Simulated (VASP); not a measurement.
These are PBE GGA, VASP's PBE PAW potentials (set 64) (plane waves; VASP) values and carry that method's errors.

A VASP calculation is set up with these files.

File KPOINTS:
```
Automatic mesh
0
G
  3 3 1
```

### INCAR
```
SYSTEM = P in layer 2 of a Ge(100) film
PREC = Normal; ENCUT = 450; LREAL = Auto
LASPH = .TRUE.; SYMPREC = 1E-4
EDIFF = 1E-6; NELM = 100; NELMIN = 4
ALGO = Normal; LMAXMIX = 4
ISMEAR = 0; SIGMA = 0.05
GGA = PE
ISPIN = 2; MAGMOM = 60*0.0167; NUPDOWN = 1
LWAVE = .FALSE.; LCHARG = .FALSE.; LORBIT = 11
LVHAR = .TRUE.
DIPOL = 0.5 0.5 0.5
LDIPOL = .TRUE.; IDIPOL = 3
```

**POSCAR**
```
P in layer 2 of a Ge(100) film
1.0
  8.1458700000   0.0000000000   0.0000000000
  0.0000000000   8.1458700000   0.0000000000
  0.0000000000   0.0000000000  31.3220000000
Ge P H
43 1 16
Cartesian
  0.0006647258   0.0003046034   8.4826141391
  2.0363989061   0.0009553151   9.8838009619
  2.0370447147   2.0437451408  11.3237452799
  8.1349443975   2.0422055168  12.7617096841
  8.1337958314   8.1457326891  14.2075740511
  2.0352420492   8.1454713802  15.6358778579
  2.0366014059   2.0277208778  17.0876824203
  0.0282982701   2.0274826029  18.5764926289
  0.0045163848   8.1437704142  20.0596273883
  2.0357920689   1.9840593225  22.7494078907
  0.0015607129   4.0731893002   8.4812594908
  2.0355550909   4.0731462583   9.8780593731
  2.0364773052   6.1027570414  11.3218892948
  8.1356189089   6.1030469163  12.7605900229
  8.1175016689   4.0723652803  14.2247462280
  2.0379655507   4.0733683090  15.6357693898
  2.0360395119   6.1172272622  17.0865814426
  0.0304423625   6.1179811617  18.5773557536
  8.1284469160   4.0721211249  19.9818137710
  2.0379225568   4.0814512407  21.3882827422
  2.0423316149   6.1668000164  22.7581485078
  4.0720222813   0.0002351354   8.4819724578
  6.1090435816   8.1455265221   9.8728618411
  6.1090524101   2.0368674981  11.3044109704
  4.0839823849   2.0436401829  12.7628597497
  4.0844814074   0.0001429340  14.2077593114
  6.1095782276   8.1448014940  15.6704575933
  6.1089768351   2.0018793955  17.1639798179
  4.0467717078   2.0253458435  18.5764102646
  4.0788834426   8.1442669791  20.0529954278
  6.1106753011   8.1458205008  21.5435459713
  6.1109723558   2.0574966018  22.9014906307
  4.0700678623   4.0731890159   8.4818216079
  6.1089203150   4.0736728651   9.8699836563
  6.1101450734   6.1083837140  11.3047493545
  4.0832389105   6.1025834635  12.7623441112
  4.1002036615   4.0738753030  14.2248984749
  6.1076521863   4.0715687193  15.7239502853
  6.1095359367   6.1423152214  17.1639903546
  4.0445965675   6.1225783926  18.5796329132
  4.0929840893   4.0733700579  19.9827562249
  6.1091937515   4.0719003442  21.4502137219
  6.1121164742   6.0873241767  22.9001158518
  2.0358487633   0.0010317510  21.4067721031
  0.0027119304   1.2336390291   7.5379643159
  0.0027978677   6.9124613532   7.5383600913
  3.2752100649   1.8617807238  23.6851823402
  0.7981478271   1.8565124924  23.6810036221
  0.0042055522   5.3050786853   7.5381671446
  0.0041161350   2.8410395552   7.5386081176
  3.2712347362   6.2906427402  23.6879931577
  0.7978433174   6.2961509205  23.6874309622
  4.0704785689   1.2338541436   7.5376326190
  4.0704046557   6.9122078578   7.5379207188
  7.3374764190   2.0680558854  23.8511980173
  4.8861766167   2.0647163940  23.8480230095
  4.0688465935   5.3049212712   7.5384595167
  4.0689286339   2.8411668100   7.5388599434
  7.3372230230   6.0768556789  23.8512222543
  4.8864548169   6.0801666842  23.8489713489
```

POTCAR, in this order: Ge P H (PBE.64 set). Program: vasp_std. Read from the step before: WAVECAR.

Output of the run:

OSZICAR:
```
       N       E                     dE             d eps       ncg     rms          rms(c)
DAV:   1    -0.246842009635E+03   -0.24684E+03   -0.70694E-04  3968   0.146E-01    0.270E-02
DAV:   2    -0.246842021372E+03   -0.11737E-04   -0.24256E-03  3888   0.282E-01    0.347E-02
DAV:   3    -0.246841727590E+03    0.29378E-03   -0.51992E-04  3408   0.138E-01    0.426E-03
DAV:   4    -0.246841729386E+03   -0.17962E-05   -0.37108E-05  3368   0.127E-02    0.375E-03
DAV:   5    -0.246841729257E+03    0.12922E-06   -0.56535E-06  3144   0.497E-03
   1 F= -.24684173E+03 E0= -.24684160E+03  d E =-.251345E-03  mag=     1.0000
```

**OUTCAR**
```
------------------------ aborting loop because EDIFF is reached ----------------------------------------
  FORCE on cell =-STRESS in cart. coord.  units (eV):
  Direction    XX          YY          ZZ          XY          YZ          ZX
  --------------------------------------------------------------------------------------
  Total       11.9288656     11.7018620     -1.8624344      0.0312225      0.0664732      0.0677713
  in kB        9.1957105      9.0207183     -1.4357114      0.0240688      0.0512428      0.0522435
  external PRESSURE =       5.5935725 kB  Pullay stress =       0.0000000 kB
  volume of cell :     2078.38
      direct lattice vectors                 reciprocal lattice vectors
     8.145870000  0.000000000  0.000000000     0.122761596  0.000000000  0.000000000
     0.000000000  8.145870000  0.000000000     0.000000000  0.122761596  0.000000000
     0.000000000  0.000000000 31.322000000     0.000000000  0.000000000  0.031926441
 POSITION                                       TOTAL-FORCE (eV/Angst)
 -----------------------------------------------------------------------------------
      0.00066      0.00030      8.48261         0.022028      0.000790     -0.081913
      2.03640      0.00096      9.88380         0.002297      0.003582      0.109753
      2.03704      2.04375     11.32375        -0.000623     -0.002367      0.063742
      8.13494      2.04221     12.76171         0.004778     -0.016213      0.010022
      8.13380      8.14573     14.20757         0.019708     -0.001594     -0.064685
      2.03524      8.14547     15.63588         0.003249      0.000718     -0.027411
      2.03660      2.02772     17.08768         0.006749      0.026335      0.004953
      0.02830      2.02748     18.57649         0.001389     -0.058100     -0.026987
      0.00452      8.14377     20.05963        -0.107113      0.012046     -0.051716
      2.03579      1.98406     22.74941         0.059068      0.035298      0.041402
      0.00156      4.07319      8.48126         0.009397      0.000879     -0.073572
      2.03556      4.07315      9.87806        -0.001710     -0.003410      0.068522
      2.03648      6.10276     11.32189         0.003784      0.013862      0.067758
      8.13562      6.10305     12.76059         0.004597      0.010808      0.018458
      8.11750      4.07237     14.22475         0.066109      0.009086      0.000619
      2.03797      4.07337     15.63577        -0.011745     -0.010546      0.033517
      2.03604      6.11723     17.08658         0.014531     -0.019925      0.025559
      0.03044      6.11798     18.57736        -0.032349      0.034563     -0.052851
      8.12845      4.07212     19.98181         0.067761      0.033579      0.100889
      2.03792      4.08145     21.38828        -0.008002     -0.018072     -0.030011
      2.04233      6.16680     22.75815        -0.174546      0.007203     -0.030343
      4.07202      0.00024      8.48197        -0.025113     -0.000513     -0.084770
      6.10904      8.14553      9.87286        -0.002190     -0.002331      0.056939
      6.10905      2.03687     11.30441        -0.000786      0.008624      0.036316
      4.08398      2.04364     12.76286        -0.011939     -0.025085      0.003943
      4.08448      0.00014     14.20776        -0.026771     -0.000710     -0.056045
      6.10958      8.14480     15.67046        -0.004656     -0.000211      0.063000
      6.10898      2.00188     17.16398         0.012641      0.073156     -0.084053
      4.04677      2.02535     18.57641        -0.008111     -0.020484     -0.032465
      4.07888      8.14427     20.05300         0.022321      0.034885      0.020308
      6.11068      8.14582     21.54355         0.027195     -0.005527     -0.110363
      6.11097      2.05750     22.90149         0.042274      0.117455     -0.013468
      4.07007      4.07319      8.48182        -0.013967      0.001321     -0.070609
      6.10892      4.07367      9.86998        -0.001777     -0.011474      0.061478
      6.11015      6.10838     11.30475        -0.016443      0.002555      0.036560
      4.08324      6.10258     12.76234        -0.001335      0.029562     -0.005148
      4.10020      4.07388     14.22490        -0.052177     -0.013933     -0.016906
      6.10765      4.07157     15.72395         0.042341      0.006038      0.057455
      6.10954      6.14232     17.16399         0.001933     -0.072873     -0.075381
      4.04460      6.12258     18.57963         0.018663     -0.017052     -0.080306
      4.09298      4.07337     19.98276        -0.089997     -0.008769      0.062589
      6.10919      4.07190     21.45021         0.020115      0.004001      0.060943
      6.11212      6.08732     22.90012        -0.011342     -0.126161      0.017660
      2.03585      0.00103     21.40677         0.071264     -0.015471     -0.133204
      0.00271      1.23364      7.53796         0.002139     -0.040797      0.006874
      0.00280      6.91246      7.53836         0.003115      0.039840      0.007536
      3.27521      1.86178     23.68518        -0.073228     -0.049684     -0.058414
      0.79815      1.85651     23.68100         0.034768     -0.046112     -0.026251
      0.00421      5.30508      7.53817         0.003730     -0.015515     -0.012927
      0.00412      2.84104      7.53861         0.003224      0.013329     -0.013439
      3.27123      6.29064     23.68799         0.068762      0.058144      0.041461
      0.79784      6.29615     23.68743         0.085783      0.033593     -0.063085
      4.07048      1.23385      7.53763        -0.002783     -0.041733      0.007009
      4.07040      6.91221      7.53792        -0.003902      0.040752      0.007265
      7.33748      2.06806     23.85120         0.020834      0.024440      0.065586
      4.88618      2.06472     23.84802        -0.065462      0.027327      0.098150
      4.06885      5.30492      7.53846        -0.005179     -0.015649     -0.012522
      4.06893      2.84117      7.53886        -0.004530      0.013909     -0.012294
      7.33722      6.07686     23.85122         0.027295     -0.026809      0.066666
      4.88645      6.08017     23.84897        -0.036069     -0.030557      0.078207
 -----------------------------------------------------------------------------------
    total drift:                                0.016201      0.049566     -0.401268
  FREE ENERGIE OF THE ION-ELECTRON SYSTEM (eV)
  ---------------------------------------------------
  free  energy   TOTEN  =      -246.8417292565 eV

  energy  without entropy=     -246.8414779111  energy(sigma->0) =     -246.84160358

 total charge

# of ion       s       p       d       tot
------------------------------------------
    1        1.103   1.368   0.081   2.552
    2        1.121   1.237   0.053   2.412
    3        1.130   1.208   0.054   2.393
    4        1.135   1.203   0.054   2.392
    5        1.135   1.202   0.054   2.392
    6        1.137   1.206   0.055   2.397
    7        1.138   1.198   0.054   2.390
    8        1.137   1.202   0.054   2.394
    9        1.149   1.157   0.059   2.365
   10        1.109   1.332   0.088   2.530
   11        1.103   1.371   0.082   2.555
   12        1.121   1.244   0.054   2.419
   13        1.130   1.208   0.054   2.393
   14        1.135   1.203   0.054   2.392
   15        1.136   1.197   0.053   2.387
   16        1.137   1.197   0.053   2.388
   17        1.138   1.199   0.054   2.391
   18        1.137   1.203   0.054   2.394
   19        1.133   1.217   0.056   2.406
   20        1.135   1.213   0.054   2.402
   21        1.109   1.336   0.089   2.534
   22        1.103   1.368   0.081   2.551
   23        1.121   1.244   0.054   2.420
   24        1.131   1.214   0.055   2.400
...
```
(Selected blocks of OUTCAR.)

This is a static run, and its electronic loop converged. The geometry is not fully relaxed: forces of up to 0.18 eV/Å remain. The total moment of 1 μB is set by NUPDOWN, not found by the run.

The cell is a thin slab with vacuum, built from Ge (diamond).
